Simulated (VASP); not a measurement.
Calculation: r2SCAN+rVV10 with spin-orbit coupling, VASP's PBE PAW potentials (set 64) (plane waves; VASP).

The input files of a VASP run:

### KPOINTS_OPT
```
k-points along high-symmetry lines
5
Line-mode
Reciprocal
  0.000000   0.000000   0.000000 ! GAMMA
  0.500000   0.000000   0.000000 ! M

  0.500000   0.000000   0.000000 ! M
  0.333333   0.333333   0.000000 ! K

  0.333333   0.333333   0.000000 ! K
  0.000000   0.000000   0.000000 ! GAMMA

  0.000000   0.000000   0.000000 ! GAMMA
  0.000000   0.000000   0.500000 ! A

  0.000000   0.000000   0.500000 ! A
  0.500000   0.000000   0.500000 ! L

  0.500000   0.000000   0.500000 ! L
  0.333333   0.333333   0.500000 ! H

  0.333333   0.333333   0.500000 ! H
  0.000000   0.000000   0.500000 ! A

  0.500000   0.000000   0.500000 ! L
  0.500000   0.000000   0.000000 ! M

  0.333333   0.333333   0.500000 ! H
  0.333333   0.333333   0.000000 ! K
```

**POSCAR**
```
SnS2
1
    3.6660921416    -0.0000000000    -0.0000000000
   -1.8330460709     3.1749284986     0.0000000000
   -0.0000000000     0.0000000000     5.8982632097
Sn S
1 2
Direct
  1.0000000000   0.0000000000   0.0000000000
  0.6666670000   0.3333330000   0.7519344117
  0.3333330000   0.6666670000   0.2480655883
```

INCAR:
```
! general
SYSTEM    =SnS2
PREC      =Accurate
ENCUT     =400
LREAL     =F
LASPH     =T

! electronic loop
EDIFF     =1E-6
NELM      =100
ALGO      =Normal
LMAXMIX   =4
LMIXTAU   =T

! smearing
ISMEAR    =0
SIGMA     =0.05

! functional
METAGGA   =R2SCAN
LUSE_VDW  =T
BPARAM    =11.95
CPARAM    =0.0093
GGA_COMPAT=F

! spin
MAGMOM    =9*0
LSORBIT   =T

! output
LWAVE     =F
LCHARG    =F
```

File KPOINTS:
```
Automatic mesh
0
gamma
6 6 4
0 0 0
```

POTCAR, in this order: Sn_d S (PBE.64 set). Program: vasp_ncl.

Output

OSZICAR:
```
       N       E                     dE             d eps       ncg     rms          rms(c)
DAV:   1     0.206862346198E+03    0.20686E+03   -0.10513E+04  1686   0.159E+03
DAV:   2    -0.960359482889E+01   -0.21647E+03   -0.20858E+03  1698   0.438E+02
DAV:   3    -0.447843861323E+02   -0.35181E+02   -0.34113E+02  1964   0.165E+02
DAV:   4    -0.466241746022E+02   -0.18398E+01   -0.18274E+01  1956   0.406E+01
DAV:   5    -0.466900123897E+02   -0.65838E-01   -0.65762E-01  2528   0.767E+00    0.926E+00
DAV:   6    -0.426269173735E+02    0.40631E+01   -0.18265E+00  2252   0.239E+01    0.732E+00
DAV:   7    -0.404985879552E+02    0.21283E+01   -0.72961E-01  1876   0.670E+00    0.207E+00
DAV:   8    -0.416268727744E+02   -0.11283E+01   -0.80944E-01  1734   0.784E+00    0.141E+00
DAV:   9    -0.413646237555E+02    0.26225E+00   -0.14252E-01  1744   0.320E+00    0.709E-01
DAV:  10    -0.415540559292E+02   -0.18943E+00   -0.41346E-02  1724   0.193E+00    0.468E-01
DAV:  11    -0.416316930145E+02   -0.77637E-01   -0.38663E-02  1780   0.187E+00    0.692E-02
DAV:  12    -0.416356669180E+02   -0.39739E-02   -0.73907E-03  1838   0.844E-01    0.133E-01
DAV:  13    -0.416371017570E+02   -0.14348E-02   -0.73041E-04  1956   0.301E-01    0.796E-02
DAV:  14    -0.416374757356E+02   -0.37398E-03   -0.19106E-04  1792   0.145E-01    0.323E-02
DAV:  15    -0.416373383951E+02    0.13734E-03   -0.22988E-04  1796   0.210E-01    0.359E-02
DAV:  16    -0.416374854753E+02   -0.14708E-03   -0.24218E-05  1938   0.513E-02    0.231E-02
DAV:  17    -0.416374661666E+02    0.19309E-04   -0.70558E-06  2136   0.342E-02    0.313E-03
DAV:  18    -0.416374746409E+02   -0.84743E-05   -0.27274E-06  1596   0.166E-02    0.579E-03
DAV:  19    -0.416374749702E+02   -0.32938E-06   -0.76931E-07  1178   0.987E-03
   1 F= -.41637475E+02 E0= -.41637475E+02  d E =-.859256E-16  mag=     0.0000     0.0000    -0.0000
       N       E                     dE             ncg
       N       E                     dE             ncg
```

**OUTCAR**
```
------------------------ aborting loop because EDIFF is reached ----------------------------------------
  FORCE on cell =-STRESS in cart. coord.  units (eV):
  Direction    XX          YY          ZZ          XY          YZ          ZX
  --------------------------------------------------------------------------------------
  Total       -0.0448942     -0.0448942      0.0453366      0.0000000      0.0000000     -0.0000000
  in kB       -1.0477063     -1.0477060      1.0580306      0.0000000      0.0000000     -0.0000000
  external PRESSURE =      -0.3457939 kB  Pullay stress =       0.0000000 kB
  volume of cell :       68.65
      direct lattice vectors                 reciprocal lattice vectors
     3.666092142  0.000000000  0.000000000     0.272770013  0.157483862  0.000000000
    -1.833046071  3.174928499  0.000000000     0.000000000  0.314967723  0.000000000
     0.000000000  0.000000000  5.898263210     0.000000000  0.000000000  0.169541434
 POSITION                                       TOTAL-FORCE (eV/Angst)
 -----------------------------------------------------------------------------------
      0.00000      0.00000      0.00000        -0.000000      0.000000      0.000000
      1.83305      1.05831      4.43511         0.000000     -0.000000      0.020210
     -0.00000      2.11662      1.46316        -0.000000      0.000000     -0.020210
 -----------------------------------------------------------------------------------
    total drift:                               -0.000000     -0.000000     -0.000000
  FREE ENERGIE OF THE ION-ELECTRON SYSTEM (eV)
  ---------------------------------------------------
  free  energy   TOTEN  =       -41.6374749702 eV

  energy  without entropy=      -41.6374749702  energy(sigma->0) =      -41.63747497

 Ion:    1  E_soc:     -0.0807148

 Ion:    2  E_soc:     -0.0019975

 Ion:    3  E_soc:     -0.0019975
```
(Selected blocks of OUTCAR.)

The structure comes from a measured SnS2 entry (P-3m1) of the Crystallography Open Database, whose conditions weren't checked. It was relaxed first.
